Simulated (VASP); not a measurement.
# BaThO3 (Pm-3m) in VASP: further runs

The runs below take BaThO3 through single point, with PBEsol.

All numbers are computed with VASP 6.6.1; they aren't measurements. Logs are shortened: lines on timing, memory, paths and dates and some standing lists are left out, and cuts for length are marked.

### 1 The crystal as given

It takes space group Pm-3m (No. 221, cubic). The conventional cell has a = 4.607 Å, b = 4.607 Å, c = 4.607 Å, α = 90.00°, β = 90.00°, γ = 90.00°. Around Ba (site symmetry m-3m) lie 12 O at 3.26 Å. Around Th (site symmetry m-3m) lie 6 O at 2.30 Å. Around O (site symmetry 4/mmm) lie 2 Th at 2.30 Å.

The cell comes from a database or a generator and needn't be the stable form of this composition.

### 2 Single point, PBEsol

Contents of INCAR:

```
ALGO = Normal
EDIFF = 1E-7
ENCUT = 520
GGA = PS
ISIF = 2
ISMEAR = 0
LASPH = True
LCHARG = True
LELF = True
LREAL = False
LVHAR = True
LWAVE = False
NBANDS = 28
NELM = 100
PREC = Accurate
SIGMA = 0.05
```

Contents of KPOINTS:

```
k-points
0
Gamma
  6 6 6
```

Contents of POSCAR:

```
BaThO3
1.0
    4.6070176127      0.0000000000      0.0000000000
    0.0000000000      4.6070176127      0.0000000000
    0.0000000000      0.0000000000      4.6070176127
Ba Th O
1 1 3
Direct
    0.0000000000      0.0000000000      0.0000000000
    0.5000000000      0.5000000000      0.5000000000
    0.0000000000      0.5000000000      0.5000000000
    0.5000000000      0.5000000000      0.0000000000
    0.5000000000      0.0000000000      0.5000000000
```

Potentials or basis: VASP PAW PBE potentials, release 64 (Ba_sv, Th, O).

The run is started by

```bash
$ cat potpaw_PBE.64/Ba_sv/POTCAR potpaw_PBE.64/Th/POTCAR potpaw_PBE.64/O/POTCAR > POTCAR
$ mpirun -np 1 vasp_std > vasp.out
```

OUTCAR:

```text
EDIFF = 1E-7
   ENCUT = 520
   GGA = PS
   ISIF = 2
   ISMEAR = 0
   LASPH = True
   LREAL = False
   NELM = 100
   PREC = Accurate

 ion  position               nearest neighbor table
   1  0.000  0.000  0.000-   3 3.26   4 3.26   5 3.26   3 3.26   5 3.26   3 3.26   4 3.26   3 3.26
                             4 3.26   5 3.26   5 3.26   4 3.26   2 3.99   2 3.99   2 3.99   2 3.99
   2  0.500  0.500  0.500-   3 2.30   4 2.30   5 2.30   4 2.30   5 2.30   3 2.30   1 3.99   1 3.99
                             1 3.99   1 3.99   1 3.99   1 3.99   1 3.99   1 3.99
   3  0.000  0.500  0.500-   2 2.30   2 2.30   1 3.26   1 3.26   1 3.26   1 3.26
   4  0.500  0.500  0.000-   2 2.30   2 2.30   1 3.26   1 3.26   1 3.26   1 3.26
   5  0.500  0.000  0.500-   2 2.30   2 2.30   1 3.26   1 3.26   1 3.26   1 3.26

  LATTYP: Found a simple cubic cell.
 ALAT       =     4.6070176127

  Lattice vectors:

 A1 = (   4.6070176127,   0.0000000000,   0.0000000000)
 A2 = (   0.0000000000,   4.6070176127,   0.0000000000)
 A3 = (   0.0000000000,   0.0000000000,   4.6070176127)

Analysis of symmetry for initial positions (statically):
=====================================================================
 Subroutine PRICEL returns:
 Original cell was already a primitive cell.

 Routine SETGRP: Setting up the symmetry group for a
 simple cubic supercell.

 Subroutine GETGRP returns: Found 48 space group operations
 (whereof 48 operations were pure point group operations)
 out of a pool of 48 trial point group operations.

The static configuration has the point symmetry O_h .

Analysis of symmetry for dynamics (positions and initial velocities):
=====================================================================
 Subroutine PRICEL returns:
 Original cell was already a primitive cell.

 Routine SETGRP: Setting up the symmetry group for a
 simple cubic supercell.

 Subroutine GETGRP returns: Found 48 space group operations
 (whereof 48 operations were pure point group operations)
 out of a pool of 48 trial point group operations.

The dynamic configuration has the point symmetry O_h .

 Subroutine INISYM returns: Found 48 space group operations
 (whereof 48 operations are pure point group operations),
 and found     1 'primitive' translations

----------------------------------------------------------------------------------------

                                     Primitive cell

  volume of cell :      97.7822

  direct lattice vectors                    reciprocal lattice vectors
     4.607017613  0.000000000  0.000000000     0.217060164  0.000000000  0.000000000
     0.000000000  4.607017613  0.000000000     0.000000000  0.217060164  0.000000000
     0.000000000  0.000000000  4.607017613     0.000000000  0.000000000  0.217060164

  length of vectors
     4.607017613  4.607017613  4.607017613     0.217060164  0.217060164  0.217060164

  position of ions in fractional coordinates (direct lattice)
     0.000000000  0.000000000  0.000000000
     0.500000000  0.500000000  0.500000000
     0.000000000  0.500000000  0.500000000
     0.500000000  0.500000000  0.000000000
     0.500000000  0.000000000  0.500000000

  ion indices of the primitive-cell ions
   primitive index   ion index
                 1           1
                 2           2
                 3           3
                 4           4
                 5           5

----------------------------------------------------------------------------------------

 KPOINTS: k-points

Automatic generation of k-mesh.
 Grid dimensions read from file:
 generate k-points for:    6    6    6

 Generating k-lattice:

  Cartesian coordinates                     Fractional coordinates (reciprocal lattice)
     0.036176694  0.000000000  0.000000000     0.166666667  0.000000000  0.000000000
     0.000000000  0.036176694  0.000000000     0.000000000  0.166666667  0.000000000
     0.000000000  0.000000000  0.036176694     0.000000000  0.000000000  0.166666667

  Length of vectors
     0.036176694  0.036176694  0.036176694

  Shift w.r.t. Gamma in fractional coordinates (k-lattice)
     0.000000000  0.000000000  0.000000000

 Subroutine IBZKPT returns following result:
 ===========================================

 Found     20 irreducible k-points:

 Following reciprocal coordinates:
            Coordinates               Weight
  0.000000  0.000000  0.000000      1.000000
  0.166667  0.000000  0.000000      6.000000
  0.333333  0.000000  0.000000      6.000000
  0.500000  0.000000  0.000000      3.000000
  0.166667  0.166667  0.000000     12.000000
  0.333333  0.166667  0.000000     24.000000
[... 12 lines left out ...]
  0.500000  0.500000  0.333333      6.000000
  0.500000  0.500000  0.500000      1.000000
   k-points           NKPTS =     20   k-points in BZ     NKDIM =     20   number of bands    NBANDS=     28
   number of dos      NEDOS =    301   number of ions     NIONS =      5
   total plane-waves  NPLWV =  46656
   dimension x,y,z NGX =    36 NGY =   36 NGZ =   36
   dimension x,y,z NGXF=    72 NGYF=   72 NGZF=   72
   ions per type =               1   1   3
   NGX,Y,Z   is equivalent  to a cutoff of  12.99, 12.99, 12.99 a.u.
   NGXF,Y,Z  is equivalent  to a cutoff of  25.98, 25.98, 25.98 a.u.
 SYSTEM =  unknown system
   PREC   = accura    normal or accurate (medium, high low for compatibility)
   ISTART =      0    job   : 0-new  1-cont  2-samecut
   ICHARG =      2    charge: 1-file 2-atom 10-const
   ISPIN  =      1    spin polarized calculation?
   LNONCOLLINEAR =      F non collinear calculations
   LSORBIT =      F    spin-orbit coupling
   LASPH  =      T    aspherical Exc in radial PAW
   ENCUT  =  520.0 eV  38.22 Ry    6.18 a.u.   8.57  8.57  8.57*2*pi/ulx,y,z
   NELM   =    100;   NELMIN=  2; NELMDL= -5     # of ELM steps
   EDIFF  = 0.1E-06   stopping-criterion for ELM
   LREAL  =      F    real-space projection
   EDIFFG = 0.1E-05   stopping-criterion for IOM
   NSW    =      0    number of steps for IOM
   IBRION =     -1    ionic relax: 0-MD 1-quasi-New 2-CG
   NFREE  =      0    steps in history (QN), initial steepest desc. (CG)
   ISIF   =      2    stress and relaxation
   ISYM   =      2    0-nonsym 1-usesym 2-fastsym
   POTIM  = 0.5000    time-step for ionic-motion
   TEBEG  =    0.0;   TEEND  =   0.0 temperature during run
   PSTRESS=    0.0 pullay stress
   NELECT =      40.0000    total number of electrons
   NUPDOWN=      -1.0000    fix difference up-down
   EMIN   =  10.00;   EMAX   =-10.00  energy-range for DOS
   EFERMI =   0.00;   METHOD = LEGACY
   ISMEAR =     0;   SIGMA  =   0.05  broadening in eV -4-tet -1-fermi 0-gaus
   EFERMI_NEDOS =   21; number of points for ismear=-14 and -15
   IALGO  =     38    algorithm
   IMIX   =      4    mixing-type and parameters
     AMIX     =   0.40;   BMIX     =  1.00
     AMIX_MAG =   1.60;   BMIX_MAG =  1.00
  volume/ion in A,a.u.               =      19.56       131.97
  Fermi-wavevector in a.u.,A,eV,Ry     =   1.215276  2.296539 20.094390  1.476896
  Thomas-Fermi vector in A             =   2.350668
   LORBIT       =      0    0 simple, 1 ext, 2 COOP (PROOUT), +10 PAW based schemes
   GGA     = PS    functional components
   LHFCALC =     F    Hartree Fock is set to
   AEXX    =    0.0000 exact exchange contribution
   IVDW    =     0    specifies the selected vdW correction
   LEPSILON=     F    determine dielectric tensor
   LRPA    =     F    only Hartree local field effects (RPA)
 non-spin polarized calculation
 Gauss-broadening in eV      SIGMA  =   0.05
  energy-cutoff  :      520.00
  volume of cell :       97.78
 maximum number of plane-waves:      2666
 NGX is ok and might be reduce to    36
   NGX = 17   NGY = 17   NGZ = 17

 number of electron      40.0000024 magnetization

 Free energy of the ion-electron system (eV)
  ---------------------------------------------------
  ext. energy  EPLUGINS =         0.00000000
  ---------------------------------------------------
  free energy    TOTEN  =       -42.26735641 eV

  energy without entropy =      -42.26735641  energy(sigma->0) =      -42.26735641

 E-fermi :   2.9847     XC(G=0):  -9.9699

 val. band max:        2.6928882432   @ k =   0.0000   0.0000   0.0000
 cond. band min:       5.7190301242   @ k =   0.0000   0.0000   0.0000
 fundamental gap:      3.0261418810
 Fermi energy:         2.9846786093

 k-point     1 :       0.0000    0.0000    0.0000
  band No.  band energies     occupation
      1     -33.5549      2.00000
      2     -24.3386      2.00000
      3     -13.4190      2.00000
      4     -13.4190      2.00000
      5     -13.2968      2.00000
      6     -12.2493      2.00000
[... 20 lines left out ...]
     27       8.3895      0.00000
     28       9.3089      0.00000

 k-point     2 :       0.1667    0.0000    0.0000
  band No.  band energies     occupation
      1     -33.5522      2.00000
      2     -24.3364      2.00000
      3     -14.1545      2.00000
      4     -13.4167      2.00000
      5     -13.3602      2.00000
      6     -12.2364      2.00000
[... 20 lines left out ...]
     27       8.2979      0.00000
     28       9.2212      0.00000

 k-point     3 :       0.3333    0.0000    0.0000
  band No.  band energies     occupation
      1     -33.5468      2.00000
      2     -24.3320      2.00000
      3     -14.8871      2.00000
      4     -13.4119      2.00000
      5     -13.4116      2.00000
      6     -12.2102      2.00000
[... 20 lines left out ...]
     27       7.9925      0.00000
     28       9.1112      0.00000

 k-point     4 :       0.5000    0.0000    0.0000
  band No.  band energies     occupation
      1     -33.5441      2.00000
      2     -24.3298      2.00000
      3     -15.1455      2.00000
      4     -13.4370      2.00000
      5     -13.4094      2.00000
      6     -12.1969      2.00000
[... 454 lines left out ...]
     27       8.5282      0.00000
     28       8.6640      0.00000

 k-point    19 :       0.5000    0.5000    0.3333
  band No.  band energies     occupation
      1     -33.5254      2.00000
      2     -24.3114      2.00000
      3     -15.1417      2.00000
      4     -15.1417      2.00000
      5     -14.8716      2.00000
      6      -9.6747      2.00000
[... 20 lines left out ...]
     27       8.4147      0.00000
     28       8.7830      0.00000

 k-point    20 :       0.5000    0.5000    0.5000
  band No.  band energies     occupation
      1     -33.5228      2.00000
      2     -24.3090      2.00000
      3     -15.1314      2.00000
      4     -15.1314      2.00000
      5     -15.1314      2.00000
      6      -9.5848      2.00000
[... 20 lines left out ...]
     27       8.3686      0.00000
     28       9.2682      0.00000

------------------------ aborting loop because EDIFF is reached ----------------------------------------

  FORCE on cell =-STRESS in cart. coord.  units (eV):
  Direction    XX          YY          ZZ          XY          YZ          ZX
  --------------------------------------------------------------------------------------
  -------------------------------------------------------------------------------------
  Total       -2.4950541     -2.4950541     -2.4950541      0.0000000      0.0000000      0.0000000
  in kB      -40.8818862    -40.8818862    -40.8818862      0.0000000      0.0000000      0.0000000
  external PRESSURE =     -40.8818862 kB  Pullay stress =       0.0000000 kB

 VOLUME and BASIS-vectors are now :
 -----------------------------------------------------------------------------
  energy-cutoff  :      520.00
  volume of cell :       97.78
      direct lattice vectors                 reciprocal lattice vectors
     4.607017613  0.000000000  0.000000000     0.217060164  0.000000000  0.000000000
     0.000000000  4.607017613  0.000000000     0.000000000  0.217060164  0.000000000
     0.000000000  0.000000000  4.607017613     0.000000000  0.000000000  0.217060164

 POSITION                                       TOTAL-FORCE (eV/Angst)
 -----------------------------------------------------------------------------------
      0.00000      0.00000      0.00000         0.000000      0.000000      0.000000
      2.30351      2.30351      2.30351         0.000000      0.000000      0.000000
      0.00000      2.30351      2.30351         0.000000      0.000000      0.000000
      2.30351      2.30351      0.00000         0.000000      0.000000      0.000000
      2.30351      0.00000      2.30351         0.000000      0.000000      0.000000
 -----------------------------------------------------------------------------------
    total drift:                                0.000000      0.000000      0.000000

  FREE ENERGIE OF THE ION-ELECTRON SYSTEM (eV)
  ---------------------------------------------------
  free  energy   TOTEN  =       -42.2673564070 eV

  energy  without entropy=      -42.2673564070  energy(sigma->0) =      -42.26735641
```

It took 54 s on 1 thread of Intel Xeon Platinum 8488C (Sapphire Rapids), shared host; peak memory 0.25 GiB.

Results:

- Free energy: -42.2674 eV
- Pressure: -4.1 GPa
- Band gap on the k mesh: 3.03 eV, direct

Caveat: the PAW data sets were made with another functional, which shifts forces and pressure a little; spin-orbit coupling is left out, which moves the levels of the heavy elements.

### 3 Single point, PBEsol

Contents of INCAR:

```
PREC = Accurate
ENCUT = 520
EDIFF = 1E-6
ISMEAR = 0
SIGMA = 0.05
LREAL = False
LASPH = True
NELM = 100
ALGO = Fast
ISIF = 2
LWAVE = False
LCHARG = True
GGA = PS
LELF = True
LVHAR = True
NBANDS = 51
```

Contents of KPOINTS:

```
regular mesh
0
Gamma
  2 3 3
```

Contents of POSCAR:

```
BaThO3
1.0
    9.0861569868      0.0000000000      0.0000000000
    0.0000000000      4.5430784934      0.0000000000
    0.0000000000      0.0000000000      4.5430784934
Ba Th O
2 2 6
Direct
   -0.0031716379      0.0013926680     -0.0054914305
    0.5051984031      0.0019753126      0.0042935644
    0.2492667696      0.4946253963      0.4980941895
    0.7486445601      0.5037751391      0.5034489286
   -0.0020557646      0.4998157094      0.4844096362
    0.2428336868      0.5164075425     -0.0107629661
    0.2537800088     -0.0064975765      0.4795908772
    0.4999404046      0.4960821177      0.4969788665
    0.7530630397      0.5066890223      0.0128353494
    0.7587290215     -0.0115388717      0.5019307950
```

Potentials or basis: VASP PAW PBE potentials, release 64 (Ba_sv, Th, O).

The run is started by

```bash
$ cat potpaw_PBE.64/Ba_sv/POTCAR potpaw_PBE.64/Th/POTCAR potpaw_PBE.64/O/POTCAR > POTCAR
$ mpirun -np 1 vasp_std > vasp.out
```

Run time: 5.2 min. Hardware: 1 thread of Intel Xeon Platinum 8488C (Sapphire Rapids), shared host; peak memory 0.35 GiB.

It converged, with:

```yaml
Free_energy: -84.5191 eV
Pressure: 0.6 GPa
Largest_force: 1.013 eV/Å
Band_gap_on_the_k_mesh: 2.98 eV
```

Forces in eV/Å, atoms in the order of the input:
```
Ba   0.082 -0.121  0.192
Ba  -0.246 -0.088  0.089
Th  -0.296  0.093 -0.478
Th   0.449 -0.819  0.393
O    0.133 -0.079  0.078
O    0.055 -0.049  0.421
O    0.100  0.202 -0.043
O   -0.001 -0.056 -0.041
O   -0.159 -0.034 -0.677
O   -0.117  0.950  0.066
```

Stress tensor (GPa, compression positive):
```
0.64 0.06 0.03
0.06 0.67 0.07
0.03 0.07 0.62
```

Levels at points of the mesh, in eV from the valence-band top:
```
           k point  band 37  band 38  band 39  band 40  band 41  band 42  band 43  band 44
(0.00, 0.00, 0.00)    -0.23    -0.06    -0.03     0.00     2.98     3.03     3.04     3.50
(0.50, 0.00, 0.00)    -0.21    -0.19    -0.13    -0.05     3.48     3.52     3.68     3.83
```

Caveat: the k mesh is coarse (spacing up to 0.46 Å⁻¹), so the values aren't converged; the PAW data sets were made with another functional, which shifts forces and pressure a little; spin-orbit coupling is left out, which moves the levels of the heavy elements; an odd mesh through Γ misses points on the zone boundary, where band edges often lie. As with any semilocal functional, this PBEsol gap is likely too small.

### 4 Single point, PBEsol

Contents of INCAR:

```
PREC = Accurate ; ENCUT = 520
EDIFF = 1E-6 ; ISMEAR = 0
SIGMA = 0.05 ; LREAL = False
LASPH = True ; NELM = 100
ALGO = Fast ; ISIF = 2
LWAVE = False ; LCHARG = False
GGA = PS ; NBANDS = 51
```

KPOINTS is that of step 3.

Contents of POSCAR:

```
BaThO3
1.0
    9.0861569868      0.0000000000      0.0000000000
    0.0000000000      4.5430784934      0.0000000000
    0.0000000000      0.0000000000      4.5430784934
Ba Th O
2 2 6
Direct
   -0.0049427938      0.0045982036     -0.0080537900
    0.5093745361      0.0028786648      0.0101039416
    0.2476324153      0.4902435657      0.4947000153
    0.7477164449      0.5074752733      0.5048876006
   -0.0000022012      0.5102835012      0.4775283991
    0.2391824182      0.5223759623     -0.0192589673
    0.2565780014     -0.0020450890      0.4639884614
    0.4995541026      0.4835415024      0.4872832383
    0.7513324951      0.5012169619     -0.0144432900
    0.7626756846      0.0127539069      0.5069020937
```

The run is started by

```bash
$ cat potpaw_PBE.64/Ba_sv/POTCAR potpaw_PBE.64/Th/POTCAR potpaw_PBE.64/O/POTCAR > POTCAR
$ mpirun -np 1 vasp_std > vasp.out
```

It took 5 min on 1 thread of Intel Xeon Platinum 8488C (Sapphire Rapids), shared host; peak memory 0.35 GiB.

It converged, with:

```yaml
Free_energy: -84.4726 eV
Pressure: 0.5 GPa
Largest_force: 1.310 eV/Å
Band_gap_on_the_k_mesh: 2.84 eV, direct
```

Forces in eV/Å, atoms in the order of the input:
```
Ba   0.256 -0.152  0.201
Ba  -0.481  0.043  0.114
Th   0.022  0.629 -0.715
Th   0.664  0.181 -1.114
O   -0.518 -0.057  0.006
O    0.030 -0.071  0.652
O    0.110 -0.249 -0.079
O    0.224  0.014 -0.142
O   -0.169  0.053  1.131
O   -0.137 -0.390 -0.055
```

Stress tensor (GPa, compression positive):
```
0.48 0.05 0.12
0.05 0.24 0.17
0.12 0.17 0.91
```

Levels at points of the mesh, in eV from the valence-band top:
```csv
k point,band 38,band 39,band 40,band 41,band 42,band 43
"(0.00, 0.00, 0.00)",-0.21,-0.16,0.00,2.84,2.91,2.92
"(0.50, 0.00, 0.00)",-0.44,-0.24,-0.03,3.32,3.36,3.46
```

Caveat: the k mesh is coarse (spacing up to 0.46 Å⁻¹), so the values aren't converged; the PAW data sets were made with another functional, which shifts forces and pressure a little; spin-orbit coupling is left out, which moves the levels of the heavy elements; an odd mesh through Γ misses points on the zone boundary, where band edges often lie.
